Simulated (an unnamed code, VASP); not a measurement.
# OsPbO3 in two plane-wave programs

Aim: how closely do two programs agree when they are given the same cell, functional and k mesh? The cell is generated by rule, not measured, and may not be a known phase. The cell is taken from a series of runs on this material, whose earlier steps may have relaxed, scaled, displaced or heated it; both programs get it as it stands.

Main program and level: unnamed code; plane waves, with VASP 6.6.1 beside it; LDA.

The structure was built from a prototype and need not be the compound's stable phase.

### Step 1. The structure

It takes space group Pm-3m (No. 221, cubic). The conventional cell has a = 4.257 Å, b = 4.257 Å, c = 4.257 Å, α = 90.00°, β = 90.00°, γ = 90.00°. Pb has 12 O at 3.01 Å nearest. Nearest to Os lie 6 O at 2.13 Å. O has 2 Os at 2.13 Å nearest. Farther neighbours and most contacts between anions are not listed.

### Step 2. VASP: relaxation of cell and atoms, LDA

The relaxed volume is the usual yardstick between codes: in a stiff, nearly cubic crystal its relative difference is about their pressure difference at one cell divided by the bulk modulus.

Lines of VASP's logs that name or quote its potential files are left out.

Input file INCAR:

```
ALGO = Normal
EDIFF = 1E-7
EDIFFG = -0.01
ENCUT = 600
IBRION = 2
ISIF = 3
ISMEAR = -1
LASPH = True
LCHARG = False
LREAL = False
LWAVE = False
NELM = 60
NSW = 100
PREC = Accurate
SIGMA = 0.02
```

Input file POSCAR:

```
OsPbO3
1.0
    4.2570000000      0.0000000000      0.0000000000
    0.0000000000      4.2570000000      0.0000000000
    0.0000000000      0.0000000000      4.2570000000
Pb Os O
1 1 3
Direct
    0.0000000000      0.0000000000      0.0000000000
    0.5000000000      0.5000000000      0.5000000000
    0.5000000000      0.5000000000      0.0000000000
    0.5000000000      0.0000000000      0.5000000000
    0.0000000000      0.5000000000      0.5000000000
```

Input file KPOINTS:

```
k-points
0
Gamma
  6 6 6
```

PAW data sets: Pb_d, Os and O (LDA family, release 64).

Command:

```console
$ mpirun -np 1 vasp_std > vasp.out
```

Numbers of over 12 decimals in the logs are rounded to 6 here.

Log:

```text
[banner, memory and clock lines left out]
POSCAR found type information on POSCAR PbOsO
 POSCAR found :  3 types and       5 ions
 LDA part: xc-table for (Slater(with rela. corr.)+CA(PZ))
 , standard interpolation
 POSCAR, INCAR and KPOINTS ok, starting setup
 FFT: planning ... GRIDC
 FFT: planning ... GRID_SOFT
 FFT: planning ... GRID
 WAVECAR not read
 entering main loop
N       E                     dE             d eps       ncg     rms          rms(c)
DAV:   1     0.449378270659E+03    0.44938E+03   -0.21890E+04   960   0.200E+03
DAV:   2     0.183399846703E+02   -0.43104E+03   -0.42186E+03  1064   0.543E+02
DAV:   3    -0.413537222820E+02   -0.59694E+02   -0.58839E+02  1360   0.187E+02
DAV:   4    -0.436104669871E+02   -0.22567E+01   -0.21762E+01  1104   0.377E+01
DAV:   5    -0.437436704605E+02   -0.13320E+00   -0.13282E+00  1376   0.797E+00    0.329E+01
DAV:   6    -0.382841326848E+02    0.54595E+01   -0.68342E+01  1288   0.462E+01    0.136E+01
DAV:   7    -0.367104162465E+02    0.15737E+01   -0.16182E+01  1280   0.306E+01    0.117E+01
DAV:   8    -0.364208319065E+02    0.28958E+00   -0.16923E+00  1272   0.108E+01    0.837E-01
DAV:   9    -0.364081496819E+02    0.12682E-01   -0.11043E-01  1248   0.272E+00    0.541E-01
DAV:  10    -0.364075184458E+02    0.63124E-03   -0.82137E-03  1360   0.727E-01    0.282E-01
DAV:  11    -0.364064179133E+02    0.11005E-02   -0.34574E-03  1248   0.932E-01    0.245E-01
DAV:  12    -0.364064255857E+02   -0.76724E-05   -0.48058E-04  1216   0.163E-01    0.289E-02
DAV:  13    -0.364064189028E+02    0.66829E-05   -0.44927E-05  1456   0.875E-02    0.149E-02
DAV:  14    -0.364064192521E+02   -0.34928E-06   -0.64040E-06  1200   0.191E-02    0.492E-03
DAV:  15    -0.364064191124E+02    0.13972E-06   -0.18048E-06  1376   0.216E-02    0.263E-03
DAV:  16    -0.364064190738E+02    0.38578E-07   -0.16495E-07   808   0.657E-03
   1 F= -.36406419E+02 E0= -.36403261E+02  d E =-.364064E+02
[...]
2 F= -.35586404E+02 E0= -.35583940E+02  d E =0.820015E+00
[...]
3 F= -.38455830E+02 E0= -.38452443E+02  d E =-.204941E+01
[...]
4 F= -.38461150E+02 E0= -.38457792E+02  d E =-.205473E+01
[...]
5 F= -.38461508E+02 E0= -.38458165E+02  d E =-.205509E+01
[...]
6 F= -.38461419E+02 E0= -.38458065E+02  d E =0.890270E-04
       N       E                     dE             d eps       ncg     rms          rms(c)
DAV:   1    -0.384630510976E+02   -0.16326E-02   -0.43214E-02  1248   0.267E+00    0.343E-01
DAV:   2    -0.384617992304E+02    0.12519E-02   -0.42481E-03  1088   0.687E-01    0.250E-01
DAV:   3    -0.384616436951E+02    0.15554E-03   -0.56310E-04  1224   0.365E-01    0.624E-02
DAV:   4    -0.384616294234E+02    0.14272E-04   -0.10050E-04  1320   0.120E-01    0.309E-02
DAV:   5    -0.384616293326E+02    0.90784E-07   -0.52019E-06  1264   0.223E-02    0.313E-03
DAV:   6    -0.384616292810E+02    0.51628E-07   -0.92318E-07  1240   0.109E-02
   7 F= -.38461629E+02 E0= -.38458283E+02  d E =-.121741E-03
[... lines that VASP prints between these steps are left out, but for these:]
 ZBRENT: interpolating
 ZBRENT: interpolating
 ZBRENT: accuracy reached
 reached required accuracy - stopping structural energy minimisation
```

Hardware: 1 MPI rank of an x86-64 processor (model not recorded), shared host.

Parts of OUTCAR (step 2):

```text
 ion  position               nearest neighbor table
   1  0.000  0.000  0.000-   3 3.01   4 3.01   5 3.01   4 3.01   5 3.01   3 3.01   5 3.01   5 3.01
                             3 3.01   4 3.01   4 3.01   3 3.01   2 3.69   2 3.69   2 3.69   2 3.69
   2  0.500  0.500  0.500-   3 2.13   4 2.13   5 2.13   3 2.13   4 2.13   5 2.13   1 3.69   1 3.69
                             1 3.69   1 3.69   1 3.69   1 3.69   1 3.69   1 3.69
   3  0.500  0.500  0.000-   2 2.13   2 2.13   1 3.01   1 3.01   1 3.01   1 3.01
   4  0.500  0.000  0.500-   2 2.13   2 2.13   1 3.01   1 3.01   1 3.01   1 3.01
   5  0.000  0.500  0.500-   2 2.13   2 2.13   1 3.01   1 3.01   1 3.01   1 3.01

----------------------------------------------------------------------------------------

  volume of cell :      77.1456

  direct lattice vectors                    reciprocal lattice vectors
     4.257000000  0.000000000  0.000000000     0.234907212  0.000000000  0.000000000
     0.000000000  4.257000000  0.000000000     0.000000000  0.234907212  0.000000000
     0.000000000  0.000000000  4.257000000     0.000000000  0.000000000  0.234907212

 Following reciprocal coordinates:
            Coordinates               Weight
  0.000000  0.000000  0.000000      1.000000
  0.166667  0.000000  0.000000      6.000000
  0.333333  0.000000  0.000000      6.000000
  0.500000  0.000000  0.000000      3.000000
  0.166667  0.166667  0.000000     12.000000
  0.333333  0.166667  0.000000     24.000000
  0.500000  0.166667  0.000000     12.000000
  0.333333  0.333333  0.000000     12.000000
  0.500000  0.333333  0.000000     12.000000
  0.500000  0.500000  0.000000      3.000000
  0.166667  0.166667  0.166667      8.000000
  0.333333  0.166667  0.166667     24.000000
  0.500000  0.166667  0.166667     12.000000
  0.333333  0.333333  0.166667     24.000000
[...]
14       2.1594      2.00000
     15       2.9828      2.00000
     16       4.1360      2.00000
     17       4.3728      2.00000
     18       4.5237      2.00000
     19       6.6980      2.00000
     20       7.7755      2.00000
     21       7.9239      2.00000
     22       9.9578      0.00000
     23      10.5682      0.00000
     24      11.5199      0.00000

 k-point    13 :       0.5000    0.1667    0.1667
  band No.  band energies     occupation
      1     -11.9529      2.00000
      2     -11.3122      2.00000
      3     -11.0349      2.00000
      4      -9.5017      2.00000
      5      -9.4532      2.00000
      6      -9.4243      2.00000
      7      -9.4048      2.00000
      8      -9.3245      2.00000
      9      -1.7899      2.00000
     10      -1.1457      2.00000
     11       0.7652      2.00000
     12       1.2785      2.00000
     13       1.4029      2.00000
     14       2.3150      2.00000
     15       2.6343      2.00000
     16       4.2039      2.00000
     17       4.3643      2.00000
     18       4.8695      2.00000
     19       6.5210      2.00000
     20       8.3227      0.00243
     21       8.4121      0.00003
     22       9.7482      0.00000
     23      10.5507      0.00000
     24      11.1845      0.00000

 k-point    14 :       0.3333    0.3333    0.1667
  band No.  band energies     occupation
      1     -11.8402      2.00000
      2     -11.1925      2.00000
      3     -11.0992      2.00000
      4      -9.4806      2.00000
      5      -9.4548      2.00000
      6      -9.4079      2.00000
      7      -9.3405      2.00000
      8      -9.3098      2.00000
      9      -1.8861      2.00000
     10      -0.3899      2.00000
     11      -0.2927      2.00000
     12       0.7065      2.00000
     13       1.0965      2.00000
     14       1.6320      2.00000
     15       3.2559      2.00000
     16       3.8910      2.00000
     17       4.3281      2.00000
     18       4.8008      2.00000
     19       7.5611      2.00000
     20       7.7376      2.00000
     21       8.3537      0.00052
     22      10.3089      0.00000
     23      11.2834      0.00000
     24      11.4554      0.00000

 k-point    15 :       0.5000    0.3333    0.1667
  band No.  band energies     occupation
      1     -11.7723      2.00000
      2     -11.1337      2.00000
      3     -10.9802      2.00000
      4      -9.4743      2.00000
      5      -9.4370      2.00000
      6      -9.4008      2.00000
      7      -9.3413      2.00000
      8      -9.2768      2.00000
      9      -2.0122      2.00000
     10      -1.1264      2.00000
     11      -0.3404      2.00000
     12       0.5939      2.00000
     13       1.0074      2.00000
     14       1.6477      2.00000
     15       3.0496      2.00000
     16       4.0012      2.00000
     17       4.0488      2.00000
     18       4.9700      2.00000
     19       7.5496      2.00000
     20       8.2151      0.41909
     21       8.7114      0.00000
     22      10.7378      0.00000
     23      11.0425      0.00000
     24      11.3629      0.00000

------------------------ aborting loop because EDIFF is reached ----------------------------------------

  FORCE on cell =-STRESS in cart. coord.  units (eV):
  Direction    XX          YY          ZZ          XY          YZ          ZX
  --------------------------------------------------------------------------------------
  augment   159.19642   159.19642   159.19642    -0.00000    -0.00000    -0.00000
  -------------------------------------------------------------------------------------
  Total       -0.0084027     -0.0084027     -0.0084027      0.0000000     -0.0000000      0.0000000
  in kB       -0.2219571     -0.2219571     -0.2219571      0.0000000     -0.0000000      0.0000000
  external PRESSURE =      -0.2219571 kB  Pullay stress =       0.0000000 kB

 VOLUME and BASIS-vectors are now :
 -----------------------------------------------------------------------------
  energy-cutoff  :      600.00
  volume of cell :       60.65
      direct lattice vectors                 reciprocal lattice vectors
     3.929046143 -0.000000000  0.000000000     0.254514700  0.000000000  0.000000000
    -0.000000000  3.929046143  0.000000000     0.000000000  0.254514700  0.000000000
    -0.000000000 -0.000000000  3.929046143    -0.000000000 -0.000000000  0.254514700

 POSITION                                       TOTAL-FORCE (eV/Angst)
 -----------------------------------------------------------------------------------
     -0.00000     -0.00000      0.00000         0.000000      0.000000      0.000000
      1.96452      1.96452      1.96452         0.000000      0.000000      0.000000
      1.96452      1.96452      0.00000         0.000000      0.000000      0.000000
      1.96452     -0.00000      1.96452        -0.000000     -0.000000      0.000000
     -0.00000      1.96452      1.96452        -0.000000     -0.000000      0.000000
 -----------------------------------------------------------------------------------
    total drift:                                0.000000      0.000000      0.000000

  FREE ENERGIE OF THE ION-ELECTRON SYSTEM (eV)
  ---------------------------------------------------
  free  energy   TOTEN  =       -38.4616292810 eV

  energy  without entropy=      -38.4549357356  energy(sigma->0) =      -38.45828251

 reached required accuracy - stopping structural energy minimisation

[... 5 further parts left out ...]
```

This run has no spin polarisation, so a moment on Os, if there is one, isn't seen.

### Step 3. The unnamed code: relaxation of cell and atoms, LDA

The unnamed code runs on its default PAW (the set named soft_2) files.

The same cell, functional (in two slightly different forms), mesh and smearing now go to the unnamed code, which takes its cutoff from its data sets.

Input file input.yaml:

```yaml
crystal:
  lattice:
    - [4.257, 0.0, 0.0]
    - [0.0, 4.257, 0.0]
    - [0.0, 0.0, 4.257]
  atoms:
    - { symbol: Pb, position: [0.0, 0.0, 0.0] }
    - { symbol: Os, position: [0.5, 0.5, 0.5] }
    - { symbol: O, position: [0.5, 0.5, 0.0] }
    - { symbol: O, position: [0.5, 0.0, 0.5] }
    - { symbol: O, position: [0.0, 0.5, 0.5] }
kpoints:
  mp_grid: { grid: [6, 6, 6] }
hamiltonian:
  xc: lda
scf:
  occupations: { method: fermi_dirac, width: 0.02 }
relax:
  f_tol: 0.01
  max_steps: 80
  cell: {}
```

Command:

```console
$ dft run input.yaml --threads 4 --pin off --max-ram 9216MiB --backend cpu --events-out ev --progress --plain --runs-dir out
```

Log:

```text
Engine: dft, aarch64-unknown-linux-gnu
Pseudopotentials: kind: paw
Pseudopotential: Pb, paw, valence charge 14, recommended cutoff 420 eV (normal), Pb.paw
Pseudopotential: Os, paw, valence charge 16, recommended cutoff 420 eV (normal), Os.paw
Pseudopotential: O, paw, valence charge 6, recommended cutoff 420 eV (normal), O.paw
Functional definition: SPW92
  exchange = slater_x
  correlation = pw_c
Crystal: 5 atoms, lattice volume = 77.146 Å³
Basis set: ecut = 420 eV, 1503 PW (Γ)
Bands: 29, of which v1, the nominal top of the filled ones, is band 24 counted from 1 (23 counted from 0)
Symmetry: 48 space group operations
Space group: Pm-3m (ITA 221), of the structure as read, at distance tolerance 4.3e-5 Å
k-points: 20 of 216
Non-local potential: Pb, projectors of the file, l = 0: 2, l = 1: 2, l = 2: 2, l = 3: 2
Non-local potential: Os, projectors of the file, l = 0: 3, l = 1: 2, l = 2: 2, l = 3: 1
Non-local potential: O, projectors of the file, l = 0: 2, l = 1: 2, l = 2: 1
PAW form: soft (Blöchl's): semilocal exchange-correlation on the pseudo side does not see the compensation charge
PAW frozen core: Pb, regenerated for the run's functional, and the local potential with it (the file was generated under x = pbe(κ = 0.804, μ = 0.219515), c = pbe(β = 0.066725))
PAW frozen core: Os, regenerated for the run's functional, and the local potential with it (the file was generated under x = pbe(κ = 0.804, μ = 0.219515), c = pbe(β = 0.066725))
PAW frozen core: O, regenerated for the run's functional, and the local potential with it (the file was generated under x = pbe(κ = 0.804, μ = 0.219515), c = pbe(β = 0.066725))
PAW one-centre angular grid: Pb, 590 points (default); XC on 64 Gauss nodes
PAW one-centre angular grid: Os, 590 points (default); XC on 64 Gauss nodes
PAW one-centre angular grid: O, 110 points (default); XC on 64 Gauss nodes
Initial density: superposition of atomic densities (neutral atoms: chi_scale 0, normalization atom), corrected by the library's trained network
Initial wavefunctions: pseudopotential atomic-orbital guess
Functional: x = slater, c = lda
SCF iter   1: F=—  HF=-24381.432228 eV  |F-HF|=—  |Δ(HF+E_count)|=         —  Δρ=1.88e-2  dr2=3.08e-1  ethr=1.77e-3  ⟨swp⟩=6.5  Hψ=2410  notcnv=0
preconditioner: auto → Kerker (q_TF=auto, 2.521 Å⁻¹)  [metal: Δε(μ)=0.026 eV  Ē_g=11.350 eV  σ=0.020 eV  W_gap=0.30  n_scr=18 (ndim 8)  ℏωp=26.7 eV  f_vac=0.000  D(μ)=5.29/eV (n_scr^D=56)]
SCF iter   2: F=—  HF=-24381.380139 eV  |F-HF|=—  |Δ(HF+E_count)|=   5.21e-2  Δρ=8.21e-3  dr2=8.18e-2  ethr=6.41e-4  ⟨swp⟩=2.0  Hψ=816  notcnv=0  defer=1
SCF iter   3: F=—  HF=-24381.360989 eV  |F-HF|=—  |Δ(HF+E_count)|=   1.92e-2  Δρ=2.15e-3  dr2=1.02e-2  ethr=1.70e-4  ⟨swp⟩=2.0  Hψ=879  notcnv=0  defer=2
SCF iter   4: F=—  HF=-24381.357457 eV  |F-HF|=—  |Δ(HF+E_count)|=   3.53e-3  Δρ=5.51e-4  dr2=3.68e-4  ethr=2.13e-5  ⟨swp⟩=3.0  Hψ=898  notcnv=0  defer=3
SCF iter   5: F=—  HF=-24381.357349 eV  |F-HF|=—  |Δ(HF+E_count)|=   1.09e-4  Δρ=1.61e-4  dr2=3.77e-5  ethr=7.67e-7  ⟨swp⟩=2.3  Hψ=867  notcnv=0  defer=3
SCF iter   6: F=—  HF=-24381.357335 eV  |F-HF|=—  |Δ(HF+E_count)|=   1.41e-5  Δρ=3.24e-5  dr2=7.58e-7  ethr=7.86e-8  ⟨swp⟩=2.2  Hψ=863  notcnv=0  defer=3
SCF iter   7: F=-24381.357335 eV  HF=-24381.357335 eV  |F-HF|=4.00e-9  |Δ(HF+E_count)|=   7.49e-8  Δρ=7.33e-6  dr2=3.72e-8  ethr=2.08e-10  ⟨swp⟩=4.5  Hψ=1974  notcnv=0
SCF 1 converged in 7 iterations: F = -24381.357335 eV  dr2 = 3.72e-8
  greatest PAW one-centre occupation: 1.000 electrons in one spin orbital (limit 2), on the Os atom at site 1 (counted from 0), in its partial waves of l = 0
relax step   1: F+E_penalty+E_count = -24381.35733467 eV  Δ(F+E_penalty+E_count) = +0.000e0 eV  max|allowed force component| = 1.578e-29 eV/Å  Δτ_max = 0.0000 Å  P = -31.912 GPa  Ω = 77.146 Å³  (7 SCF iters, dr2 threshold 1.00e-7 eV, accepted)
[...]
relax step   6: F+E_penalty+E_count = -24383.56289173 eV  Δ(F+E_penalty+E_count) = +2.655e-2 eV  max|allowed force component| = 7.632e-30 eV/Å  Δτ_max = 0.0000 Å  P = -0.857 GPa  Ω = 60.241 Å³  stress off target by 8.57e-1 GPa  SCF on the basis re-selected at this cell (its energy is not comparable with the rows above)  (6 SCF iters)
[...]
relax step   7: F+E_penalty+E_count = -24383.56458808 eV  Δ(F+E_penalty+E_count) = -1.696e-3 eV  max|allowed force component| = 2.940e-29 eV/Å  Δτ_max = 0.0000 Å  P = +0.030 GPa  Ω = 60.018 Å³  energy of the carried Pulay correction = +1.119e-3 eV  (6 SCF iters, dr2 threshold 5.00e-7 eV, accepted)
[...]
relax step   8: F+E_penalty+E_count = -24383.56346948 eV  Δ(F+E_penalty+E_count) = +1.119e-3 eV  max|allowed force component| = 1.091e-29 eV/Å  Δτ_max = 0.0000 Å  P = +0.007 GPa  Ω = 60.018 Å³  stress off target by 7.23e-3 GPa  SCF on the basis re-selected at this cell (its energy is not comparable with the rows above)  (8 SCF iters)
basis re-selected at this cell: Δ(F+E_penalty+E_count) = +1.119e-3 eV, ΔP = -0.022 GPa vs the last step (what re-selecting the basis moved, of the pressure what is left beyond the Pulay correction that the steps carried, after the strain that the cell walked since its last selection, with what the two solves' SCF thresholds leave and, on support functions, any second-order correction that the steps lacked; it is no m [...]
SCF converged after 8 iterations
Free energy (F): -24383.563469 eV
Harris-Foulkes:  -24383.563469 eV  (|F-HF|=2.18e-11)
Internal energy: -24383.556524 eV  (E = F + TS)
E sigma→0 (E₀):  -24383.559997 eV
Entropy (-TS):   -0.006946 eV (-1.389 meV/atom)
Fermi energy:    15.159515 eV
--- Per-component energies (eV) ---
  E_band       = -158.858247
  E_kinetic    = 1374.658581
  E_local      = -2957.186064  (includes V_loc(G=0)·N_el)
  E_nonlocal   = 510.210431
  E_hartree    = 1133.159178
  E_xc         = -701.613897
  E_vxc        = -696.732623  (∫ρ·V_xc dr)
  E_paw        = -19288.010136  (= ΣΔE_a)
  E_vpaw       = -656.134262  (= ΣTr[D̂ρ^β])
  E_aug_tail   = 0.007336  (compensation charges beyond the density's cutoff)
  E_ewald      = -4455.357736
  E_core_change = 0.575785  (= ΣΔE_core)
  E_smearing   = -0.006946  (= −TS)
  E_closure    = 0.000000  (closes the sum)
  Σ components = -24383.563469   (vs F -24383.563469, Δ=0.00e0)
--- Forces (eV/Å), atoms counted from 1 ---
  atom   1  Pb    -0.00000000     0.00000000    -0.00000000
  atom   2  Os     0.00000000     0.00000000     0.00000000
  atom   3  O      0.00000000    -0.00000000     0.00000000
  atom   4  O     -0.00000000    -0.00000000    -0.00000000
  atom   5  O     -0.00000000    -0.00000000     0.00000000
  max |Σ_I F_I| component: 8.55e-30 eV/Å
--- Stress (GPa, compression-positive) ---
        0.007226      -0.000000       0.000000
       -0.000000       0.007226      -0.000000
        0.000000      -0.000000       0.007226
  P = ⅓ Tr σ = 0.0072 GPa (0.072 kbar)
--- Relaxed structure (6 steps of the walk, 6 accepted, 2 SCFs on fresh bases) ---
  F+E_penalty+E_count = -24383.56346948 eV   max|allowed force component| = 1.091e-29 eV/Å   (the final SCF, on the basis selected at the relaxed cell)
  cell:  # Å, volume = 60.0184 Å³
    - [3.915268, 0, 0]
    - [0, 3.915268, 0.0]
    - [0, 0.0, 3.915268]
  atoms:
    - { symbol: Pb, position: [0, 0, 0] }
    - { symbol: Os, position: [0.5, 0.5, 0.5] }
    - { symbol: O, position: [0.5, 0.5, 0] }
    - { symbol: O, position: [0.5, 0, 0.5] }
    - { symbol: O, position: [0, 0.5, 0.5] }
```

The job ended after 5.4 s (4 threads of Arm Neoverse V2, shared host; peak memory 0.4 GiB).

### Step 4. Differences

Known differences besides the potentials themselves: the two LDA forms differ slightly; the data sets hold 48 valence electrons in the unnamed code (on its default PAW (the set named soft_2) files) and 40 in VASP; the cutoff is 420 eV in the unnamed code and 600 eV in VASP; VASP's log shows a relativistic correction to its local exchange, the unnamed code's none; the unnamed code adds a Pulay correction to the stress that steers its cell, VASP none. Total energies have different zeros and are not compared.

The two programs side by side:

```
                                         quantity  unnamed  VASP  difference
                                      volume (Å³)   60.02  60.65     -1.05 %
edge a after relaxation, in the typed setting (Å)   3.915  3.929     -0.35 %
```

### Step 5. Summary of results

```yaml
difference_in_volume_relaxation_of_cell_and_atoms_lda: -1.0 %
```

What this shows: The difference in volume is -1.0 % (relaxation of cell and atoms, LDA), within the 1.2 % picked in this series as the mark of a large difference, as far as the stopping tolerances let one tell. The data sets hold unlike numbers of valence electrons (48 in the unnamed code and 40 in VASP), so part of the differences may come from the potentials. Such differences can come from data sets, numerical settings and the points named under the comparisons, not from the functional's error against experiment.

[Lines on the potential files, build, host, timing and source positions are cut from VASP's logs without a mark.]

[Logs are printed without paths, hosts, clocks, repeated set-up lines and the standing remarks that a program may print on its own settings, such as how far it seeks lower states.]

[Hosts, paths, dates, database ids (printed as entryN), source tags and the programs' standing remarks are cut or masked in the printed files.]

[VASP runs that did not converge can be left out without a line of their own.]
